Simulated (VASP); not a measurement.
# TlSbF2 (P1) in VASP: notebook, part 2 of 2

VASP 6.6.1. Earlier steps stand in the parts before.

### 4 Single point, PBE

Contents of INCAR:

```
ALGO     = Normal         # electronic algorithm
EDIFF    = 1E-6           # SCF threshold, eV
ENCUT    = 520            # plane-wave cutoff, eV
GGA      = PE             # functional
ISIF     = 2              # what is computed and relaxed
ISMEAR   = -1             # smearing method
LASPH    = True           # aspherical terms in the spheres
LCHARG   = True           # write CHGCAR
LELF     = True           # ELF
LREAL    = False          # projectors in reciprocal space
LVHAR    = True         
LWAVE    = False          # write WAVECAR
NBANDS   = 24             # bands
NELM     = 60             # most SCF steps
PREC     = Accurate       # precision mode
SIGMA    = 0.1            # smearing width, eV
```

Contents of KPOINTS:

```
k-points
0
Gamma
  4 4 2
```

Contents of POSCAR:

```
TlSbF2
1.0
    1.9158723100      3.3183881900     -0.0000007400
   -1.9158723100      3.3183881900     -0.0000007400
    0.0000000000     -2.2122572900      6.7262684900
F Sb Tl
2 1 1
Direct
    0.4622055270      0.2669169380      0.7446807315
    0.5336796069      1.0663737717      0.2285838257
    0.5098859400      0.4611530471      0.5069777877
   -0.0055070597     -0.0078381128     -0.0016718051
```

Potentials or basis: VASP PAW PBE potentials, release 64 (F, Sb, Tl_d).

Started as:

```console
> cat potpaw_PBE.64/F/POTCAR potpaw_PBE.64/Sb/POTCAR potpaw_PBE.64/Tl_d/POTCAR > POTCAR
> mpirun -np 1 vasp_std > vasp.out
```

OUTCAR:

```text
EDIFF = 1E-6
   ENCUT = 520
   GGA = PE
   ISIF = 2
   ISMEAR = -1
   LASPH = True
   LREAL = False
   NELM = 60
   PREC = Accurate

 ion  position               nearest neighbor table
   1  0.462  0.267  0.745-   3 2.10   4 2.32   4 2.87
   2  0.534  0.066  0.229-   3 2.13   4 2.35   4 2.58
   3  0.510  0.461  0.507-   1 2.10   2 2.13   4 3.92
   4  0.994  0.992  0.998-   1 2.32   2 2.35   2 2.58   1 2.87   3 3.92

  LATTYP: Found a trigonal (rhomboedric) cell.
 ALAT       =     7.0807323153
 COS(alpha) =     0.8535778546

  Lattice vectors:

 A1 = (  -1.9158723100,   1.1061309000,   6.7262677500)
 A2 = (   0.0000000000,  -2.2122572900,   6.7262684900)
 A3 = (   1.9158723100,   1.1061309000,   6.7262677500)

Analysis of symmetry for initial positions (statically):
=====================================================================
 Subroutine PRICEL returns:
 Original cell was already a primitive cell.

 Routine SETGRP: Setting up the symmetry group for a
 trigonal (rhombohedral) supercell.

 Subroutine GETGRP returns: Found  1 space group operations
 (whereof  1 operations were pure point group operations)
 out of a pool of 12 trial point group operations.

The static configuration has the point symmetry C_1 .

Analysis of symmetry for dynamics (positions and initial velocities):
=====================================================================
 Subroutine PRICEL returns:
 Original cell was already a primitive cell.

 Routine SETGRP: Setting up the symmetry group for a
 trigonal (rhombohedral) supercell.

 Subroutine GETGRP returns: Found  1 space group operations
 (whereof  1 operations were pure point group operations)
 out of a pool of 12 trial point group operations.

[... 134 lines left out ...]
   EMIN   =  10.00;   EMAX   =-10.00  energy-range for DOS
   EFERMI =   0.00;   METHOD = LEGACY
   ISMEAR =    -1;   SIGMA  =   0.10  broadening in eV -4-tet -1-fermi 0-gaus
   EFERMI_NEDOS =   21; number of points for ismear=-14 and -15
   IALGO  =     38    algorithm
   IMIX   =      4    mixing-type and parameters
     AMIX     =   0.40;   BMIX     =  1.00
     AMIX_MAG =   1.60;   BMIX_MAG =  1.00
  volume/ion in A,a.u.               =      21.38       144.29
  Fermi-wavevector in a.u.,A,eV,Ry     =   1.179665  2.229244 18.934011  1.391611
  Thomas-Fermi vector in A             =   2.315972
   LORBIT       =      0    0 simple, 1 ext, 2 COOP (PROOUT), +10 PAW based schemes
   GGA     = PE    functional components
   LHFCALC =     F    Hartree Fock is set to
   AEXX    =    0.0000 exact exchange contribution
   IVDW    =     0    specifies the selected vdW correction
   LEPSILON=     F    determine dielectric tensor
   LRPA    =     F    only Hartree local field effects (RPA)
 non-spin polarized calculation
  energy-cutoff  :      520.00
  volume of cell :       85.53
 maximum number of plane-waves:      2316
   NGX = 15   NGY = 15   NGZ = 27

 number of electron      32.0000011 magnetization

 Free energy of the ion-electron system (eV)
  ---------------------------------------------------
  ext. energy  EPLUGINS =         0.00000000
  ---------------------------------------------------
  free energy    TOTEN  =       -14.41011313 eV

  energy without entropy =      -14.35561355  energy(sigma->0) =      -14.38286334

 E-fermi :   5.3508     XC(G=0):  -9.2893

 val. band max:        5.3125686843   @ k =  -0.0000   0.2500   0.5000
 cond. band min:       5.4696701922   @ k =   0.5000  -0.0000   0.5000
 fundamental gap:      0.1571015079
 Fermi energy:         5.3508415103

 k-point     1 :       0.0000    0.0000    0.0000
  band No.  band energies     occupation
      1     -19.7417      2.00000
      2     -19.6059      2.00000
      3      -6.6933      2.00000
      4      -6.6023      2.00000
      5      -6.5832      2.00000
      6      -6.5635      2.00000
[... 529 lines left out ...]
     23      14.3388      0.00000
     24      14.4272      0.00000

------------------------ aborting loop because EDIFF is reached ----------------------------------------

  FORCE on cell =-STRESS in cart. coord.  units (eV):
  Direction    XX          YY          ZZ          XY          YZ          ZX
  --------------------------------------------------------------------------------------
  -------------------------------------------------------------------------------------
  Total        2.6388928      2.3398361      7.1985586      1.4123541      0.9452563      2.1950883
  in kB       49.4349857     43.8326878    134.8522551     26.4579546     17.7077039     41.1210938
  external PRESSURE =      76.0399762 kB  Pullay stress =       0.0000000 kB

 VOLUME and BASIS-vectors are now :
 -----------------------------------------------------------------------------
  energy-cutoff  :      520.00
  volume of cell :       85.53
      direct lattice vectors                 reciprocal lattice vectors
     1.915872310  3.318388190 -0.000000740     0.260977727  0.150675571  0.049556917
    -1.915872310  3.318388190 -0.000000740    -0.260977727  0.150675571  0.049556917
     0.000000000 -2.212257290  6.726268490     0.000000000  0.000000033  0.148670853

 POSITION                                       TOTAL-FORCE (eV/Angst)
 -----------------------------------------------------------------------------------
      0.37415      0.77209      5.00892        -0.762157     -0.440166      0.036637
      0.89530      1.48552      1.53752         0.297460      0.545933      0.294656
      0.09337      2.10072      3.41007        -0.185053      0.435758     -0.404005
      0.00447      4.38393      6.71502         0.649750     -0.541525      0.072712
 -----------------------------------------------------------------------------------
    total drift:                               -0.000706      0.000745      0.000407

  FREE ENERGIE OF THE ION-ELECTRON SYSTEM (eV)
  ---------------------------------------------------
  free  energy   TOTEN  =       -14.4101131296 eV

  energy  without entropy=      -14.3556135503  energy(sigma->0) =      -14.38286334
```

OSZICAR:

```text
N       E                     dE             d eps       ncg     rms          rms(c)
DAV:   1     0.201514565585E+03    0.20151E+03   -0.15690E+04   984   0.119E+03
DAV:   2    -0.420015895555E+01   -0.20571E+03   -0.19449E+03  1152   0.285E+02
DAV:   3    -0.161300269122E+02   -0.11930E+02   -0.11829E+02  1136   0.676E+01
DAV:   4    -0.162439730212E+02   -0.11395E+00   -0.11393E+00  1096   0.730E+00
DAV:   5    -0.162456358216E+02   -0.16628E-02   -0.16628E-02  1192   0.863E-01    0.887E+00
DAV:   6    -0.144499233483E+02    0.17957E+01   -0.61396E+00  1072   0.251E+01    0.503E+00
DAV:   7    -0.144399656391E+02    0.99577E-02   -0.79282E-01   960   0.592E+00    0.247E+00
DAV:   8    -0.144135923588E+02    0.26373E-01   -0.93540E-02  1224   0.233E+00    0.708E-01
DAV:   9    -0.144096408211E+02    0.39515E-02   -0.13854E-02  1160   0.109E+00    0.120E-01
DAV:  10    -0.144099811582E+02   -0.34034E-03   -0.24174E-03  1080   0.341E-01    0.533E-02
DAV:  11    -0.144101045023E+02   -0.12334E-03   -0.20420E-04  1184   0.979E-02    0.274E-02
DAV:  12    -0.144101156540E+02   -0.11152E-04   -0.44910E-05  1072   0.475E-02    0.177E-02
DAV:  13    -0.144101129341E+02    0.27199E-05   -0.12141E-05  1152   0.317E-02    0.464E-03
DAV:  14    -0.144101131296E+02   -0.19549E-06   -0.22831E-06  1016   0.101E-02
   1 F= -.14410113E+02 E0= -.14382863E+02  d E =-.544996E-01
```

stdout:

```text
POSCAR found type information on POSCAR F SbTl
 POSCAR found :  3 types and       4 ions
 scaLAPACK will be used
 LDA part: xc-table for (Slater+PW92), standard interpolation
 -----------------------------------------------------------------------------
|                                                                             |
|           W    W    AA    RRRRR   N    N  II  N    N   GGGG   !!!           |
|           W    W   A  A   R    R  NN   N  II  NN   N  G    G  !!!           |
|           W    W  A    A  R    R  N N  N  II  N N  N  G       !!!           |
|           W WW W  AAAAAA  RRRRR   N  N N  II  N  N N  G  GGG   !            |
|           WW  WW  A    A  R   R   N   NN  II  N   NN  G    G                |
|           W    W  A    A  R    R  N    N  II  N    N   GGGG   !!!           |
|                                                                             |
|     Your reciprocal lattice and k-lattice belong to different lattice       |
|     classes:                                                                |
|                                                                             |
|        The reciprocal lattice is rhombohedral (trigonal),                   |
|        whereas your k-lattice is base-centered monoclinic.                  |
|                                                                             |
|     Results are often still useful ...                                      |
|                                                                             |
 -----------------------------------------------------------------------------

 POSCAR, INCAR and KPOINTS ok, starting setup
 FFT: planning ... GRIDC
 FFT: planning ... GRID_SOFT
 FFT: planning ... GRID
 WAVECAR not read
 entering main loop
```

Run time: 32 s. Hardware: 1 thread of Intel Xeon Platinum 8488C (Sapphire Rapids), shared host; peak memory 0.21 GiB.

Results:

- Free energy: -14.4101 eV
- Pressure: 7.6 GPa
- Largest force: 0.881 eV/Å
- Band gap on the k mesh: none (metal or under the smearing width)

Forces in eV/Å, atoms in the order of the input:
```
F   -0.762 -0.440  0.037
F    0.297  0.546  0.295
Sb  -0.185  0.436 -0.404
Tl   0.650 -0.542  0.073
```

Levels at points of the mesh, in eV from the Fermi level:
| k point | band 14 | band 15 | band 16 | band 17 | band 18 | band 19 |
| --- | --- | --- | --- | --- | --- | --- |
| (0.00, 0.00, 0.00) | -5.84 | -3.50 | -0.86 | 2.27 | 2.90 | 5.07 |
| (0.50, 0.00, 0.00) | -5.29 | -3.34 | -1.94 | 1.02 | 1.66 | 1.83 |
| (0.00, 0.50, 0.00) | -5.16 | -3.32 | -1.49 | 0.32 | 1.23 | 2.39 |
| (0.50, 0.50, 0.00) | -4.99 | -3.53 | -1.41 | 0.28 | 1.23 | 2.79 |
| (0.00, 0.00, 0.50) | -5.60 | -4.82 | 1.01 | 2.12 | 2.60 | 3.09 |
| (0.50, 0.00, 0.50) | -4.85 | -2.91 | -2.18 | 0.12 | 1.51 | 3.03 |
| (0.00, 0.50, 0.50) | -4.85 | -3.50 | -1.61 | 0.18 | 1.20 | 2.65 |
| (0.50, 0.50, 0.50) | -4.74 | -3.22 | -1.30 | 0.28 | 1.27 | 2.38 |

Caveat: the k mesh is coarse (spacing up to 0.48 Å⁻¹), so the values aren't converged.

### 5 Molecular dynamics, PBE

Contents of INCAR:

```
SYSTEM = TlSbF2
PREC = Accurate ; ENCUT = 520
EDIFF = 1E-5 ; ISMEAR = -1
SIGMA = 0.1 ; LREAL = .FALSE.
LASPH = .TRUE. ; NELM = 100
ALGO = Normal ; ISIF = 2
LWAVE = .FALSE. ; LCHARG = .TRUE.
GGA = PE ; IBRION = 0
NSW = 40 ; POTIM = 2.0
TEBEG = 300.0 ; TEEND = 300.0
ISYM = 0 ; NELMIN = 4
RANDOM_SEED = 331472 0 0 ; MDALGO = 2
SMASS = 0
```

Contents of KPOINTS:

```
regular mesh
0
G
  4 4 2
  0 0 0
```

Contents of POSCAR:

```
TlSbF2
1.0
    1.9158723100      3.3183881900     -0.0000007400
   -1.9158723100      3.3183881900     -0.0000007400
    0.0000000000     -2.2122572900      6.7262684900
F Sb Tl
2 1 1
Direct
    0.2430000000      0.2430000000      0.7290000000
    0.7570000000      0.7570000000      0.2710000000
    0.5000000000      0.5000000000      0.5000000000
    0.0000000000      0.0000000000      0.0000000000
```

Potentials or basis: VASP PAW PBE potentials, release 64 (F, Sb, Tl_d).

Started as:

```console
> cat potpaw_PBE.64/F/POTCAR potpaw_PBE.64/Sb/POTCAR potpaw_PBE.64/Tl_d/POTCAR > POTCAR
> mpirun -np 1 vasp_std > vasp.out
```

OUTCAR:

```text
SYSTEM = TlSbF2
   PREC = Accurate
   ENCUT = 520
   EDIFF = 1E-5
   ISMEAR = -1
   LREAL = .FALSE.
   LASPH = .TRUE.
   NELM = 100
   ISIF = 2
   GGA = PE
   IBRION = 0
   NSW = 40
   POTIM = 2.0
   TEBEG = 300.0
   ISYM = 0
   NELMIN = 4

 ion  position               nearest neighbor table
   1  0.243  0.243  0.729-   3 2.70   3 2.70   3 2.70   4 2.87   4 2.87   4 2.87
   2  0.757  0.757  0.271-   3 2.70   3 2.70   3 2.70   4 2.87   4 2.87   4 2.87
   3  0.500  0.500  0.500-   1 2.70   1 2.70   2 2.70   2 2.70   1 2.70   2 2.70
   4  0.000  0.000  0.000-   2 2.87   2 2.87   1 2.87   1 2.87   1 2.87   2 2.87

IMPORTANT INFORMATION: All symmetrisations will be switched off!
NOSYMM: (Re-)initialisation of all symmetry stuff for point group C_1.

----------------------------------------------------------------------------------------

                                     Primitive cell

  volume of cell :      85.5260

  direct lattice vectors                    reciprocal lattice vectors
     1.915872310  3.318388190 -0.000000740     0.260977727  0.150675571  0.049556917
    -1.915872310  3.318388190 -0.000000740    -0.260977727  0.150675571  0.049556917
[... 163 lines left out ...]
  Total       -0.8595769     -0.8682761      0.3989816      0.0000003      0.0495578     -0.0000062
  in kB      -16.1026522    -16.2656151      7.4742150      0.0000048      0.9283771     -0.0001157
  external PRESSURE =      -8.2980174 kB  Pullay stress =       0.0000000 kB
[... 121 lines left out ...]
  ENERGY OF THE ELECTRON-ION-THERMOSTAT SYSTEM (eV)
  ---------------------------------------------------
% ion-electron   TOTEN  =       -14.272165  see above
  kinetic energy EKIN   =         0.113094
  kin. lattice  EKIN_LAT=         0.000000  (temperature  291.64 K)
  nose potential ES     =        -0.000063
  nose kinetic   EPS    =         0.000001
  ---------------------------------------------------
  total energy   ETOTAL =       -14.159133 eV

[... ionic steps 4 to 37 ...]

--------------------------------------- Ionic step       38  -------------------------------------------

 number of electron      32.0000010 magnetization

------------------------ aborting loop because EDIFF is reached ----------------------------------------
[... 91 lines left out ...]
--------------------------------------- Ionic step       40  -------------------------------------------

 number of electron      31.9999999 magnetization

 Free energy of the ion-electron system (eV)
  ---------------------------------------------------
  ext. energy  EPLUGINS =         0.00000000
  ---------------------------------------------------
  free energy    TOTEN  =       -14.44376563 eV

  energy without entropy =      -14.37052599  energy(sigma->0) =      -14.40714581

 E-fermi :   5.0338     XC(G=0):  -9.3720

 val. band max:        5.0312104972   @ k =   0.2500  -0.0000   0.0000
 cond. band min:       5.0395303738   @ k =  -0.0000  -0.0000   0.5000
 fundamental gap:      0.0083198767
 Fermi energy:         5.0337804786

 k-point     1 :       0.0000    0.0000    0.0000
  band No.  band energies     occupation
      1     -19.1462      2.00000
      2     -18.6971      2.00000
      3      -6.6702      2.00000
      4      -6.6650      2.00000
      5      -6.6451      2.00000
      6      -6.5148      2.00000
[... 486 lines left out ...]
  ENERGY OF THE ELECTRON-ION-THERMOSTAT SYSTEM (eV)
  ---------------------------------------------------
% ion-electron   TOTEN  =       -14.443766  see above
  kinetic energy EKIN   =         0.128571
  kin. lattice  EKIN_LAT=         0.000000  (temperature  331.55 K)
  nose potential ES     =         0.131027
  nose kinetic   EPS    =         0.024974
  ---------------------------------------------------
  total energy   ETOTAL =       -14.159194 eV
```

OSZICAR:

```text
N       E                     dE             d eps       ncg     rms          rms(c)
DAV:   1     0.222647393788E+03    0.22265E+03   -0.15908E+04   808   0.144E+03
[... 240 lines left out ...]
     39 T=   336. E= -.14159196E+02 F= -.14432248E+02 E0= -.14395291E+02  EK= 0.13020E+00 SP= 0.12E+00 SK= 0.24E-01
       N       E                     dE             d eps       ncg     rms          rms(c)
DAV:   1    -0.144437349163E+02   -0.11487E-01   -0.12030E-03   660   0.261E+00    0.893E-03
DAV:   2    -0.144437661311E+02   -0.31215E-04   -0.31292E-04   800   0.150E-01    0.614E-03
DAV:   3    -0.144437658026E+02    0.32847E-06   -0.11487E-06   400   0.107E-02    0.430E-03
DAV:   4    -0.144437656277E+02    0.17484E-06   -0.37995E-07   400   0.572E-03
     40 T=   332. E= -.14159194E+02 F= -.14443766E+02 E0= -.14407146E+02  EK= 0.12857E+00 SP= 0.13E+00 SK= 0.25E-01
```

Wall time 5.4 min (1 thread of Intel Xeon Platinum 8488C (Sapphire Rapids), shared host); peak memory 0.26 GiB.

The path:
| step | potential energy change (eV) | largest force (eV/Å) | pressure (GPa) | volume (Å³) | temperature (K) |
| --- | --- | --- | --- | --- | --- |
| 1 | 0.0000 | 0.1512 | -0.83 | 85.53 | 299 |
| 2 | 0.0016 | 0.1671 | -0.87 | 85.53 | 296 |
| 3 | 0.0030 | 0.1583 | -0.88 | 85.53 | 292 |
| 4 | 0.0042 | 0.1649 | -0.83 | 85.53 | 289 |
| 5 | 0.0051 | 0.1703 | -0.80 | 85.53 | 287 |
| 6 | 0.0059 | 0.1765 | -0.78 | 85.53 | 286 |
| 7 | 0.0063 | 0.1832 | -0.74 | 85.53 | 286 |
| 8 | 0.0066 | 0.1903 | -0.72 | 85.53 | 287 |
| 9 | 0.0066 | 0.1984 | -0.69 | 85.53 | 289 |
| 10 | 0.0063 | 0.2071 | -0.66 | 85.53 | 292 |
| 11 | 0.0058 | 0.2167 | -0.62 | 85.53 | 296 |
| 12 | 0.0049 | 0.2271 | -0.59 | 85.53 | 300 |
| 13 | 0.0038 | 0.2381 | -0.55 | 85.53 | 306 |
| 14 | 0.0024 | 0.2498 | -0.51 | 85.53 | 312 |
| 15 | 0.0007 | 0.2621 | -0.47 | 85.53 | 318 |
| 16 | -0.0013 | 0.2751 | -0.42 | 85.53 | 325 |
| 17 | -0.0036 | 0.2889 | -0.38 | 85.53 | 332 |
| 18 | -0.0062 | 0.3038 | -0.33 | 85.53 | 339 |
| 19 | -0.0092 | 0.3197 | -0.27 | 85.53 | 346 |
| 20 | -0.0124 | 0.3361 | -0.21 | 85.53 | 352 |
| 21 | -0.0161 | 0.3529 | -0.15 | 85.53 | 358 |
| 22 | -0.0200 | 0.3708 | -0.08 | 85.53 | 362 |
| 23 | -0.0243 | 0.3895 | -0.01 | 85.53 | 366 |
| 24 | -0.0290 | 0.4096 | 0.05 | 85.53 | 369 |
| 25 | -0.0341 | 0.4307 | 0.13 | 85.53 | 370 |
| 26 | -0.0397 | 0.4514 | 0.21 | 85.53 | 371 |
| 27 | -0.0457 | 0.4720 | 0.28 | 85.53 | 370 |
| 28 | -0.0521 | 0.4917 | 0.36 | 85.53 | 369 |
| 29 | -0.0591 | 0.5108 | 0.45 | 85.53 | 366 |
| 30 | -0.0666 | 0.5295 | 0.52 | 85.53 | 364 |
| 31 | -0.0747 | 0.5451 | 0.61 | 85.53 | 361 |
| 32 | -0.0833 | 0.5590 | 0.70 | 85.53 | 358 |
| 33 | -0.0925 | 0.5840 | 0.78 | 85.53 | 355 |
| 34 | -0.1022 | 0.6068 | 0.87 | 85.53 | 352 |
| 35 | -0.1125 | 0.6270 | 0.96 | 85.53 | 349 |
| 36 | -0.1232 | 0.6440 | 1.04 | 85.53 | 346 |
| 37 | -0.1342 | 0.6576 | 1.14 | 85.53 | 343 |
| 38 | -0.1456 | 0.6676 | 1.23 | 85.53 | 339 |
| 39 | -0.1571 | 0.6737 | 1.32 | 85.53 | 336 |
| 40 | -0.1686 | 0.6760 | 1.42 | 85.53 | 332 |

Caveat: the k mesh is coarse (spacing up to 0.48 Å⁻¹), so the values aren't converged.
